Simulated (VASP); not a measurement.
Here is the system:

```
CELL_PARAMETERS angstrom
      0.00000     2.57000     2.57000
      2.57000     0.00000     2.57000
      2.57000     2.57000     0.00000
ATOMIC_POSITIONS crystal
  Li 0.00000 0.00000 0.00000
  Cl 0.50000 0.50000 0.50000
```

Level of theory: PBE GGA, VASP's PBE PAW potentials (set 64) (plane waves; VASP). Run with 600 eV cut-off, 8×8×8 Γ-centred mesh, Gaussian smearing of 0.050 eV, potentials Li_sv Cl.

Stress in GPa, positive for a compressed cell; the cube axes lie along x, y and z, and the ions stay on their sites.

| strain | σxx | σyy | σzz |
|---|---|---|---|
| none | 0.09 | 0.09 | 0.09 |
| εxx = +1.5 % | -0.63 | -0.23 | -0.23 |
| εxx = +2.0 %, εyy = +2.0 %, εzz = +2.0 % | -1.60 | -1.60 | -1.60 |

Task: Fit C11 and C12 to these rows, and predict the stress for εxx = -3.0 %, εyy = -3.0 %.

Result: Least squares on Δσ_i = −C11 ε_i − C12 (ε_j + ε_k) over all components shown gives C11 = 46 GPa and C12 = 19 GPa, and so σxx, σyy, σzz = 2.05, 2.05, 1.25 GPa. The run gave 2.86, 2.86, 1.50 GPa; the difference holds the non-linear terms and numerical noise.

Left out are shears, moved atoms, failed runs and, from the fit, strains over 2.5 %.

The compound is LiCl in the rock salt structure. The cell was not relaxed at this level.
